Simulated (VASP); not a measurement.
# Sn5Ge12 in VASP: notebook

Runs on Sn5Ge12. Level: PBE. Tasks: single point.

Everything below comes from runs of VASP 6.6.1. Logs are shortened: lines on timing, memory, paths and dates and some standing lists are left out, and cuts for length are marked.

## Step 1: The cell of the first run

The cell holds a disordered packing, 17 atoms: a = 7.082 Å, b = 7.723 Å, c = 7.545 Å, α = 95.21°, β = 89.49°, γ = 91.15°.

## Step 2: Single point, PBE

Contents of INCAR:

```
  ALGO = Normal
  EDIFF = 1E-7
  ENCUT = 520
  GGA = PE
  ISIF = 2
  ISMEAR = -1
  ISYM = 0
  LASPH = T
  LCHARG = F
  LREAL = Auto
  LWAVE = F
  NBANDS = 133
  NELM = 60
  PREC = Accurate
  SIGMA = 0.2585
```

Contents of KPOINTS:

```
Automatic mesh
0
Gamma
  1 1 1
  0.25 0.25 0.25
```

Contents of POSCAR:

```
Sn5Ge12
1.0
    7.0815660000     -0.0735080000      0.0306640000
   -0.0735080000      7.7150240000     -0.3469720000
    0.0306640000     -0.3469720000      7.5368430000
Sn Ge
5 12
Direct
    0.2320082814      0.6896696639      0.3047639125
    0.0052477743      0.2958544349      0.1633253190
    0.5709688976      0.7419991730      0.8579097039
    0.5177814345      0.4647032923      0.1887557935
    0.6979552084      0.3166802488      0.6657206579
    0.2965315450      0.3585009872      0.8877179691
    0.2593619509      0.0443610670      0.7738103306
    0.4335036876      1.0245151847      0.4212133815
    0.3875083044      1.0356520545      0.0802269213
    0.6814493758      0.7485910319      0.4869781902
    0.1278224914      0.2801007176      0.4847128376
    0.7861670639      0.1189658428      0.3785543615
    0.9835185570      0.7806522948      0.8179498863
   -0.0468278970      0.8847443423      0.1248575092
    1.0591243377      0.9640102320      0.5242813960
    0.7137815434      0.0284898802      0.9252258264
    0.2631504497      0.6054986585      0.6881593308
```

Potentials or basis: VASP PAW PBE potentials, release 64 (Sn_d, Ge_d).

Launch:

```
> cat potpaw_PBE.64/Sn_d/POTCAR potpaw_PBE.64/Ge_d/POTCAR > POTCAR
> mpirun -np 1 vasp_std > vasp.out
```

OUTCAR:

```text
EDIFF = 1E-7
   ENCUT = 520
   GGA = PE
   ISIF = 2
   ISMEAR = -1
   ISYM = 0
   LASPH = T
   LREAL = Auto
   NELM = 60
   PREC = Accurate

 ion  position               nearest neighbor table
   1  0.232  0.690  0.305-   4 2.78  15 2.86  14 2.92   8 2.99  17 3.03   2 3.49
   2  0.005  0.296  0.163-  11 2.60  12 2.68   6 2.98  14 3.18  16 3.31   1 3.49   4 3.71
   3  0.571  0.742  0.858-  16 2.43  17 2.69  10 2.90  13 2.95   9 3.01   4 3.45   5 3.60
   4  0.518  0.465  0.189-   1 2.78   6 2.82  10 3.20   3 3.45   2 3.71
   5  0.698  0.317  0.666-  12 2.61  16 3.10   6 3.29  11 3.33   8 3.34   3 3.60
   6  0.297  0.359  0.888-   7 2.51  17 2.55   4 2.82   2 2.98   5 3.29
   7  0.259  0.044  0.774-  15 2.40   9 2.50   6 2.51  13 2.83   8 2.91
   8  0.434  0.025  0.421-   9 2.61  12 2.61  15 2.80  10 2.87   7 2.91   1 2.99   5 3.34
   9  0.388  0.036  0.080-   7 2.50  16 2.58   8 2.61   3 3.01
  10  0.681  0.749  0.487-   8 2.87   3 2.90   4 3.20
  11  0.128  0.280  0.485-  15 2.52   2 2.60  12 2.79   5 3.33
  12  0.786  0.119  0.379-  15 2.60   8 2.61   5 2.61   2 2.68  14 2.78  11 2.79
  13  0.984  0.781  0.818-  14 2.39  17 2.56  15 2.78  16 2.79   7 2.83   3 2.95
  14  0.953  0.885  0.125-  13 2.39  16 2.61  12 2.78   1 2.92   2 3.18
  15  0.059  0.964  0.524-   7 2.40  11 2.52  12 2.60  13 2.78   8 2.80   1 2.86
  16  0.714  0.028  0.925-   3 2.43   9 2.58  14 2.61  13 2.79   5 3.10   2 3.31
  17  0.263  0.605  0.688-   6 2.55  13 2.56   3 2.69   1 3.03

IMPORTANT INFORMATION: All symmetrisations will be switched off!
NOSYMM: (Re-)initialisation of all symmetry stuff for point group C_1.

----------------------------------------------------------------------------------------

                                     Primitive cell

  volume of cell :     410.8723

  direct lattice vectors                    reciprocal lattice vectors
     7.081566000 -0.073508000  0.030664000     0.141227656  0.001322500 -0.000513708
    -0.073508000  7.715024000 -0.346972000     0.001322500  0.129898530  0.005974730
     0.030664000 -0.346972000  7.536843000    -0.000513708  0.005974730  0.132958696

  length of vectors
     7.082013889  7.723172167  7.544887823     0.141234782  0.130042587  0.133093862

  position of ions in fractional coordinates (direct lattice)
     0.232008281  0.689669664  0.304763913
     0.005247774  0.295854435  0.163325319
     0.570968898  0.741999173  0.857909704
     0.517781435  0.464703292  0.188755794
     0.697955208  0.316680249  0.665720658
     0.296531545  0.358500987  0.887717969
[... 9 lines left out ...]
     0.713781543  0.028489880  0.925225826
     0.263150450  0.605498658  0.688159331

  ion indices of the primitive-cell ions
   primitive index   ion index
                 1           1
                 2           2
                 3           3
                 4           4
                 5           5
                 6           6
[... 9 lines left out ...]
                16          16
                17          17

----------------------------------------------------------------------------------------

 KPOINTS: Automatic mesh

Automatic generation of k-mesh.
 Grid dimensions read from file:
 generate k-points for:    1    1    1

 Generating k-lattice:

  Cartesian coordinates                     Fractional coordinates (reciprocal lattice)
     0.141227656  0.001322500 -0.000513708     1.000000000  0.000000000  0.000000000
     0.001322500  0.129898530  0.005974730     0.000000000  1.000000000  0.000000000
    -0.000513708  0.005974730  0.132958696     0.000000000  0.000000000  1.000000000

  Length of vectors
     0.141234782  0.130042587  0.133093862

  Shift w.r.t. Gamma in fractional coordinates (k-lattice)
     0.250000000  0.250000000  0.250000000

 Subroutine IBZKPT returns following result:
 ===========================================

 Found      1 irreducible k-points:

 Following reciprocal coordinates:
            Coordinates               Weight
  0.250000  0.250000  0.250000      2.000000
[... 27 lines left out ...]
   TEBEG  =    0.0;   TEEND  =   0.0 temperature during run
   PSTRESS=    0.0 pullay stress
   NELECT =     238.0000    total number of electrons
   NUPDOWN=      -1.0000    fix difference up-down
   EMIN   =  10.00;   EMAX   =-10.00  energy-range for DOS
   EFERMI =   0.00;   METHOD = LEGACY
   ISMEAR =    -1;   SIGMA  =   0.26  broadening in eV -4-tet -1-fermi 0-gaus
   EFERMI_NEDOS =   21; number of points for ismear=-14 and -15
   IALGO  =     38    algorithm
   IMIX   =      4    mixing-type and parameters
     AMIX     =   0.40;   BMIX     =  1.00
     AMIX_MAG =   1.60;   BMIX_MAG =  1.00
  volume/ion in A,a.u.               =      24.17       163.10
  Fermi-wavevector in a.u.,A,eV,Ry     =   1.364682  2.578875 25.338911  1.862357
  Thomas-Fermi vector in A             =   2.490977
   LORBIT       =      0    0 simple, 1 ext, 2 COOP (PROOUT), +10 PAW based schemes
   GGA     = PE    functional components
   LHFCALC =     F    Hartree Fock is set to
   AEXX    =    0.0000 exact exchange contribution
   IVDW    =     0    specifies the selected vdW correction
   LEPSILON=     F    determine dielectric tensor
   LRPA    =     F    only Hartree local field effects (RPA)
 non-spin polarized calculation
  energy-cutoff  :      520.00
  volume of cell :      410.87
 maximum number of plane-waves:     11053
 NGX is ok and might be reduce to    54
   NGX = 27   NGY = 29   NGZ = 29

 number of electron     238.0000044 magnetization

 Free energy of the ion-electron system (eV)
  ---------------------------------------------------
  ext. energy  EPLUGINS =         0.00000000
  ---------------------------------------------------
  free energy    TOTEN  =       -67.08608750 eV

  energy without entropy =      -65.36966478  energy(sigma->0) =      -66.22787614

 E-fermi :   5.8936     XC(G=0): -10.1272

 val. band max:        5.7438230338   @ k =   0.2500   0.2500   0.2500
 cond. band min:       6.0457490267   @ k =   0.2500   0.2500   0.2500
 fundamental gap:      0.3019259929
 Fermi energy:         5.8936206863

 k-point     1 :       0.2500    0.2500    0.2500
  band No.  band energies     occupation
      1     -19.0403      2.00000
      2     -18.9956      2.00000
      3     -18.9734      2.00000
      4     -18.9600      2.00000
      5     -18.9378      2.00000
      6     -18.9263      2.00000
[... 123 lines left out ...]
    130       8.1977      0.00027
    131       8.4186      0.00011
 [bands above 131 left out]

------------------------ aborting loop because EDIFF is reached ----------------------------------------

  FORCE on cell =-STRESS in cart. coord.  units (eV):
  Direction    XX          YY          ZZ          XY          YZ          ZX
  --------------------------------------------------------------------------------------
  -------------------------------------------------------------------------------------
  Total        9.1662011     12.5253255     14.7973843      6.5179451      9.3300868      9.2212339
  in kB       35.7431706     48.8419185     57.7017052     25.4164210     36.3822353     35.9577686
  external PRESSURE =      47.4289314 kB  Pullay stress =       0.0000000 kB

 VOLUME and BASIS-vectors are now :
 -----------------------------------------------------------------------------
  energy-cutoff  :      520.00
  volume of cell :      410.87
      direct lattice vectors                 reciprocal lattice vectors
     7.081566000 -0.073508000  0.030664000     0.141227656  0.001322500 -0.000513708
    -0.073508000  7.715024000 -0.346972000     0.001322500  0.129898530  0.005974730
     0.030664000 -0.346972000  7.536843000    -0.000513708  0.005974730  0.132958696

 POSITION                                       TOTAL-FORCE (eV/Angst)
 -----------------------------------------------------------------------------------
      1.60163      5.19802      2.06478        -0.743574      0.274955      0.522427
      0.02042      2.22547      1.12846        -0.135458      0.845762     -1.572874
      4.01512      5.38490      6.22599        -0.609083     -2.410497     -0.098991
      3.63833      3.48164      1.27726         1.139090     -0.483716     -0.167100
      4.93975      2.16090      4.92895        -0.483090      0.596816      0.929525
      2.10078      2.43603      6.57529         0.187268      0.059188     -0.059606
[... 9 lines left out ...]
      5.08097     -0.15370      6.98528         0.568161      3.069377      0.237805
      1.84011      4.41332      4.98453        -0.389071     -0.475804     -1.022577
 -----------------------------------------------------------------------------------
    total drift:                                0.013846      0.011593     -0.004872

  FREE ENERGIE OF THE ION-ELECTRON SYSTEM (eV)
  ---------------------------------------------------
  free  energy   TOTEN  =       -67.0860874972 eV

  energy  without entropy=      -65.3696647759  energy(sigma->0) =      -66.22787614
```

It took 83 s on 1 thread of AMD EPYC 9R45 (Zen 5), shared host; peak memory 0.39 GiB.

What came out:

| Property | Result |
| --- | --- |
| Free energy | -67.0861 eV |
| Pressure | 4.7 GPa |
| Largest force | 3.131 eV/Å |

Forces on the atoms (eV/Å):
```
Sn  -0.744  0.275  0.522
Sn  -0.135  0.846 -1.573
Sn  -0.609 -2.410 -0.099
Sn   1.139 -0.484 -0.167
Sn  -0.483  0.597  0.930
Ge   0.187  0.059 -0.060
Ge   1.299  0.170  0.213
Ge   0.468 -0.101  0.971
Ge   0.119 -0.055  0.654
Ge  -0.126  0.237 -0.334
Ge   0.571  0.823  1.038
Ge  -0.763 -1.040 -0.481
Ge  -0.184 -0.660 -1.273
Ge   0.413  0.146  1.257
Ge  -1.330 -0.996 -0.813
Ge   0.568  3.069  0.238
Ge  -0.389 -0.476 -1.023
```

Levels at points of the mesh, in eV from the Fermi level:
```csv
k point,band 115,band 116,band 117,band 118,band 119,band 120,band 121,band 122,band 123,band 124
"(0.25, 0.25, 0.25)",-1.20,-1.10,-0.62,-0.37,-0.15,0.15,0.46,0.56,0.90,1.04
```

Caveat: the k points lie up to 0.89 Å⁻¹ apart, too coarse for converged energies, forces and pressures; the atoms stand as in a frame of molecular dynamics; so wide a smearing shifts energies and pressures; spin-orbit coupling is left out, which moves the levels of the heavy elements.

## Step 3: Single point, PBE

Contents of INCAR:

```
  PREC = Accurate
  ENCUT = 520
  EDIFF = 1E-7
  ISMEAR = -1
  SIGMA = 0.2585
  LREAL = Auto
  LASPH = True
  NELM = 60
  ALGO = Normal
  ISIF = 2
  LWAVE = False
  LCHARG = False
  GGA = PE
  ISYM = 0
  NBANDS = 133
```

KPOINTS is that of step 2.

Contents of POSCAR:

```
Sn5Ge12
1.0
    7.0815660000     -0.0735080000      0.0306640000
   -0.0735080000      7.7150240000     -0.3469720000
    0.0306640000     -0.3469720000      7.5368430000
Sn Ge
5 12
Direct
    0.2752842800      0.8065429367      0.3280250761
   -0.0494957048      0.3331697847      0.1064357215
    0.6010967685      0.6230243692      0.8378501423
    0.5134091210      0.5282608919      0.1673241118
    0.7766030111      0.3378869461      0.7524104661
    0.2669662701      0.3485626825      0.8946609658
    0.3375604135     -0.0358230293      0.8520862726
    0.4942810531      1.0582828838      0.5225788695
    0.2787647279      1.1126384918      0.2329445314
    0.6835047409      0.7049696717      0.4810845532
    0.2042021787      0.2783961439      0.5219194577
    0.8386919223      0.0642369491      0.3829157346
    1.0451533982      0.5772211191      0.8279937611
   -0.0381720841      0.7845222312      0.1075786979
    1.0438564224      0.9170925898      0.6253747938
    0.7355378612      0.0589784567      0.9363905206
    0.3519988178      0.5965189080      0.5643768441
```

Potentials or basis: VASP PAW PBE potentials, release 64 (Sn_d, Ge_d).

Launch:

```
> cat potpaw_PBE.64/Sn_d/POTCAR potpaw_PBE.64/Ge_d/POTCAR > POTCAR
> mpirun -np 1 vasp_std > vasp.out
```

Run time: 84 s. Hardware: 1 thread of AMD EPYC 9R45 (Zen 5), shared host; peak memory 0.39 GiB.

The run converged. Its results:

| Quantity | Value |
| --- | --- |
| Free energy | -65.9795 eV |
| Pressure | 4.7 GPa |
| Largest force | 3.509 eV/Å |

Forces on the atoms (eV/Å):
```
Sn  -0.359 -1.009 -0.819
Sn  -0.329 -0.068  1.436
Sn  -1.037  3.034 -0.164
Sn   0.010 -0.978  1.053
Sn   0.567 -2.616 -2.270
Ge   0.974 -0.591 -0.080
Ge   0.361  0.434 -0.034
Ge   0.597  0.036  0.468
Ge   0.213  1.432 -0.958
Ge   0.753  0.756 -0.279
Ge  -0.439 -0.032  0.787
Ge  -0.050 -0.317 -0.117
Ge   0.419  1.320 -0.049
Ge  -0.196  0.621 -0.125
Ge  -0.488  0.490  0.079
Ge  -0.469 -1.418  0.354
Ge  -0.527 -1.097  0.718
```

Stress tensor (GPa, compression positive):
```
4.00 1.30 2.64
1.30 4.07 1.15
2.64 1.15 5.94
```

Levels at points of the mesh, in eV from the Fermi level:
```tsv
k point	band 115	band 116	band 117	band 118	band 119	band 120	band 121	band 122
(0.25, 0.25, 0.25)	-1.01	-0.86	-0.61	-0.48	0.05	0.09	0.29	0.48
```

Caveat: the k points lie up to 0.89 Å⁻¹ apart, too coarse for converged energies, forces and pressures; the atoms stand as in a frame of molecular dynamics; so wide a smearing shifts energies and pressures; spin-orbit coupling is left out, which moves the levels of the heavy elements.

## Step 4: Single point, PBE

Contents of INCAR:

```
PREC     = Accurate       # precision mode
ENCUT    = 520            # plane-wave cutoff, eV
EDIFF    = 1E-7           # SCF threshold, eV
ISMEAR   = -1             # smearing method
SIGMA    = 0.2585         # smearing width, eV
LREAL    = Auto         
LASPH    = True           # aspherical terms in the spheres
NELM     = 80             # most SCF steps
ALGO     = Normal         # electronic algorithm
ISIF     = 2              # what is computed and relaxed
LWAVE    = False          # write WAVECAR
LCHARG   = False          # write CHGCAR
GGA      = PE             # functional
NBANDS   = 133            # bands
ISYM     = 0
```

KPOINTS is that of step 3.

Contents of POSCAR:

```
Sn5Ge12
1.0
    7.0815660000     -0.0735080000      0.0306640000
   -0.0735080000      7.7150240000     -0.3469720000
    0.0306640000     -0.3469720000      7.5368430000
Sn Ge
5 12
Direct
    0.2722307578      0.8054797601      0.2570482415
   -0.0983613121      0.3803235592      0.1638712359
    0.6569522093      0.6535071901      0.8231338923
    0.5460451445      0.4980456344      0.1726979004
    0.8476358626      0.2301815941      0.6792291762
    0.3661471103      0.2203175184      1.0218553677
    0.3285278007     -0.1038045462      0.9505032482
    0.5003928508      1.0876114011      0.5977087033
    0.1768916220      1.1677057657      0.2743940666
    0.7243805170      0.7089960577      0.4798278770
    0.1870772217      0.2553035289      0.6258204715
    0.8802240418      0.0331510794      0.3198611549
    1.1610376661      0.5418344131      0.8605303721
   -0.0243496856      0.7622426638      0.0581411236
    1.0387225739      0.9570417346      0.7278815939
    0.6873126726     -0.0640534598      1.0608695826
    0.3745073032      0.5604225159      0.5658868082
```

Launch:

```
> cat potpaw_PBE.64/Sn_d/POTCAR potpaw_PBE.64/Ge_d/POTCAR > POTCAR
> mpirun -np 1 vasp_std > vasp.out
```

It took 89 s on 1 thread of AMD EPYC 9R45 (Zen 5), shared host; peak memory 0.39 GiB.

It converged, with:

| Quantity | Value |
| --- | --- |
| Free energy | -65.2485 eV |
| Pressure | 6.2 GPa |
| Largest force | 3.371 eV/Å |

Forces in eV/Å, atoms in the order of the input:
```
Sn   0.384 -0.414  2.975
Sn   0.949 -0.054 -0.237
Sn  -0.100 -0.621 -0.303
Sn  -0.919  0.875  0.592
Sn  -2.937  1.463  0.773
Ge   0.501  0.367 -1.123
Ge  -0.396 -0.160 -2.828
Ge  -0.300 -0.797 -0.551
Ge   0.966  0.325  1.698
Ge   0.301  0.731 -0.142
Ge   2.756  0.808 -1.036
Ge  -1.226 -0.822  1.092
Ge  -0.022 -0.624 -0.518
Ge   0.321 -0.115  0.126
Ge   0.570 -1.968  0.118
Ge  -0.603  1.337 -0.316
Ge  -0.245 -0.330 -0.318
```

Stress tensor (GPa, compression positive):
```
9.24 3.16 2.71
3.16 4.09 2.06
2.71 2.06 5.16
```

Levels at points of the mesh, in eV from the Fermi level:
```
           k point  band 116  band 117  band 118  band 119  band 120  band 121  band 122  band 123
(0.25, 0.25, 0.25)     -0.82     -0.53     -0.40     -0.10      0.14      0.37      0.62      0.69
```

Caveat: the k points lie up to 0.89 Å⁻¹ apart, too coarse for converged energies, forces and pressures; the atoms stand as in a frame of molecular dynamics; so wide a smearing shifts energies and pressures; spin-orbit coupling is left out, which moves the levels of the heavy elements.

## Step 5: Single point, PBE

Contents of INCAR:

```
SYSTEM = Sn5Ge12
  PREC = Accurate
  ENCUT = 520
  EDIFF = 1E-6
  ISMEAR = -1
  SIGMA = 0.1861
  LREAL = Auto
  LASPH = .True.
  NELM = 60
  ALGO = Normal
  ISIF = 2
  LWAVE = .False.
  LCHARG = .False.
  GGA = PE
  NBANDS = 133
  ISYM = 0
```

KPOINTS is that of step 4.

Contents of POSCAR:

```
Sn5Ge12
1.0
    7.0815660000     -0.0735080000      0.0306640000
   -0.0735080000      7.7150240000     -0.3469720000
    0.0306640000     -0.3469720000      7.5368430000
Sn Ge
5 12
Direct
    0.3371868290      0.8651127091      0.3555283545
    0.9086663495      0.3962790991      0.1138781061
    0.6919964722      0.6566177209      0.8628021818
    0.4818353460      0.5183844759      0.1986238667
    0.8215645332      0.2519785521      0.7030711728
    0.4007997556      0.1962653964     -0.0189748581
    0.3288052990      0.8195709171      0.8612898895
    0.5298317875     -0.0102977519      0.6106594242
    0.2215540126      0.2496681674      0.3401136432
    0.7141936074      0.7080586553      0.4582835937
    0.3051661851      0.2919012068      0.6675773835
    0.7741104491      0.0135493000      0.3420214412
    0.1158401788      0.5385130823      0.8954848652
    1.0168869447      0.8222866832      0.0837997599
   -0.0380785817      0.8351300053      0.6845397164
    0.6570049386      1.0367688035      0.0075973914
    0.4318023830      0.5981969730      0.6272237344
```

Launch:

```
> cat potpaw_PBE.64/Sn_d/POTCAR potpaw_PBE.64/Ge_d/POTCAR > POTCAR
> mpirun -np 1 vasp_std > vasp.out
```

Wall time 94 s (1 thread of AMD EPYC 9R45 (Zen 5), shared host); peak memory 0.39 GiB.

It converged, with:

* Free energy: -66.2415 eV
* Pressure: 4.6 GPa
* Largest force: 3.112 eV/Å

Forces on the atoms (eV/Å):
```
Sn  -1.963 -0.707 -2.308
Sn  -0.631 -1.483  1.730
Sn   0.869 -0.062  1.108
Sn  -0.310 -0.469  0.153
Sn   0.513 -0.288 -0.046
Ge  -2.501  1.358  0.239
Ge  -0.894  1.396  0.976
Ge   1.175  1.183  1.599
Ge  -0.407 -0.159 -0.636
Ge   0.216 -0.509 -0.378
Ge  -0.563 -0.122 -0.074
Ge   0.301  0.960 -0.293
Ge   0.704  0.535 -1.122
Ge   0.958  0.353  0.280
Ge   0.977  0.416  0.163
Ge   2.680 -1.406  0.162
Ge  -1.126 -0.997 -1.552
```

Stress tensor (GPa, compression positive):
```
5.84 3.46 3.48
3.46 2.18 3.04
3.48 3.04 5.89
```

Levels at points of the mesh, in eV from the Fermi level:
```tsv
k point	band 116	band 117	band 118	band 119	band 120	band 121	band 122	band 123
(0.25, 0.25, 0.25)	-0.80	-0.56	-0.40	-0.08	0.00	0.55	0.74	0.95
```

Caveat: the k points lie up to 0.89 Å⁻¹ apart, too coarse for converged energies, forces and pressures; the atoms stand as in a frame of molecular dynamics; spin-orbit coupling is left out, which moves the levels of the heavy elements.

## Step 6: Overview

| cell | smearing | pressure (GPa) | largest force (eV/Å) |
| --- | --- | --- | --- |
| as given, atomic positions A | fermi-dirac 0.2585 eV | 4.7 | 3.13 |
| as given, atomic positions B | fermi-dirac 0.2585 eV | 4.7 | 3.51 |
| as given, atomic positions C | fermi-dirac 0.2585 eV | 6.2 | 3.37 |
| as given, atomic positions D | fermi-dirac 0.1861 eV | 4.6 | 3.11 |

Alike in all rows: task single point; level PBE; potentials or basis VASP PAW PBE potentials, release 64 (Sn_d, Ge_d); no spin polarisation; k mesh 1 × 1 × 1, shifted; cutoff (eV) 520.

Caveats: all runs use coarse meshes; the atoms stand as in a frame of molecular dynamics; spin-orbit coupling is left out, which moves the levels of the heavy elements; so wide a smearing shifts energies and pressures (at least some runs).

Total energies depend on the potentials used, so only differences within one code and one set of settings carry meaning.
